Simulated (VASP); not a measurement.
Output of a VASP run:

### OSZICAR
```
       N       E                     dE             d eps       ncg     rms          rms(c)
DAV:   1     0.141266257472E+03    0.14127E+03   -0.87345E+03   320   0.822E+02
DAV:   2    -0.621418241368E+01   -0.14748E+03   -0.14199E+03   476   0.157E+02
DAV:   3    -0.179635889359E+02   -0.11749E+02   -0.11717E+02   380   0.536E+01
DAV:   4    -0.183032184768E+02   -0.33963E+00   -0.33931E+00   436   0.109E+01
DAV:   5    -0.183074438978E+02   -0.42254E-02   -0.42245E-02   368   0.121E+00    0.809E+00
DAV:   6    -0.181969746284E+02    0.11047E+00   -0.17235E-01   372   0.199E+00    0.411E+00
DAV:   7    -0.181731302924E+02    0.23844E-01   -0.13685E-01   368   0.174E+00    0.894E-01
DAV:   8    -0.181753982338E+02   -0.22679E-02   -0.12477E-02   376   0.642E-01    0.370E-01
DAV:   9    -0.181756684903E+02   -0.27026E-03   -0.70364E-04   376   0.165E-01    0.110E-01
DAV:  10    -0.181757915814E+02   -0.12309E-03   -0.49168E-04   368   0.111E-01    0.311E-02
DAV:  11    -0.181758031768E+02   -0.11595E-04   -0.41299E-05   392   0.328E-02    0.127E-02
DAV:  12    -0.181758099634E+02   -0.67866E-05   -0.63573E-06   368   0.144E-02    0.134E-02
DAV:  13    -0.181758152808E+02   -0.53175E-05   -0.78900E-06   364   0.145E-02    0.492E-03
DAV:  14    -0.181758155570E+02   -0.27612E-06   -0.23838E-07   256   0.268E-03
   1 F= -.18175816E+02 E0= -.18175816E+02  d E =-.190264E-11
```

File OUTCAR:
```
------------------------ aborting loop because EDIFF is reached ----------------------------------------
  FORCE on cell =-STRESS in cart. coord.  units (eV):
  Direction    XX          YY          ZZ          XY          YZ          ZX
  --------------------------------------------------------------------------------------
  Total       -2.1434396     -2.2464695     -3.0256450     -0.0000000      0.0000000      0.0000000
  in kB      -14.7796317    -15.4900524    -20.8626911     -0.0000000      0.0000000      0.0000000
  external PRESSURE =     -17.0441251 kB  Pullay stress =       0.0000000 kB
  volume of cell :      232.36
      direct lattice vectors                 reciprocal lattice vectors
    -3.181574000  5.896204000  3.096590000     0.000000000  0.084800322  0.161467937
     3.181574000 -5.896204000  3.096590000     0.157154918  0.000000000  0.161467937
     3.181574000  5.896204000 -3.096590000     0.157154918  0.084800322  0.000000000
 POSITION                                       TOTAL-FORCE (eV/Angst)
 -----------------------------------------------------------------------------------
      0.00000      0.00000      1.54829        -0.000000      0.000000      0.000000
      0.00000      0.00000      4.64489        -0.000000      0.000000     -0.000000
      1.82641      7.25669      0.00000         0.358225     -0.358831      0.000000
      1.35516     -1.36049      3.09659        -0.358225      0.358831      0.000000
      1.82641      4.53571      3.09659         0.358225      0.358831      0.000000
      1.35516      1.36049      0.00000        -0.358225     -0.358831     -0.000000
 -----------------------------------------------------------------------------------
    total drift:                               -0.000000      0.000000     -0.000000
  FREE ENERGIE OF THE ION-ELECTRON SYSTEM (eV)
  ---------------------------------------------------
  free  energy   TOTEN  =       -18.1758155570 eV

  energy  without entropy=      -18.1758155570  energy(sigma->0) =      -18.17581556
```
(Selected blocks of OUTCAR.)

POSCAR:
```
BeI2
1
   -3.1815740000     5.8962040000     3.0965900000
    3.1815740000    -5.8962040000     3.0965900000
    3.1815740000     5.8962040000    -3.0965900000
Be I
2 4
Direct
  0.2500000000   0.2500000000   0.0000000000
  0.7500000000   0.7500000000   0.0000000000
  0.6153700000   0.2870300000   0.9024000000
  0.3846300000   0.7129700000   0.0976000000
  0.8846300000   0.7870300000   0.6716600000
  0.1153700000   0.2129700000   0.3283400000
```

Reconstruct the remaining input files.

Several could match; the one computed here: the input of the run itself, PBEsol GGA, plane waves, VASP's PBE PAW potentials (set 64).

INCAR:
```
SYSTEM = BeI2
PREC = Accurate
ENCUT = 300
EDIFF = 1E-6
NELM = 100
ALGO = Normal
LREAL = .FALSE.
LASPH = .TRUE.
ISMEAR = -1
SIGMA = 0.01
GGA = PS
LMAXMIX = 4
LWAVE = .FALSE.
LCHARG = .FALSE.
ISIF = 2
```

KPOINTS:
```
Automatic mesh
0
Gamma
3 3 3
0 0 0
```

POTCAR, in this order: Be I (PBE.64 set). Program: vasp_std.

At this cut-off the stress carries a Pulay error, which pulls relaxed volumes low.

The structure comes from a computed database's BeI2 entry (Ibam), a phase known from measurement. The cell was not relaxed at this level. The k-mesh is coarse (spacing up to 0.47 per Å, 2π included), so the numbers may not be converged in it.
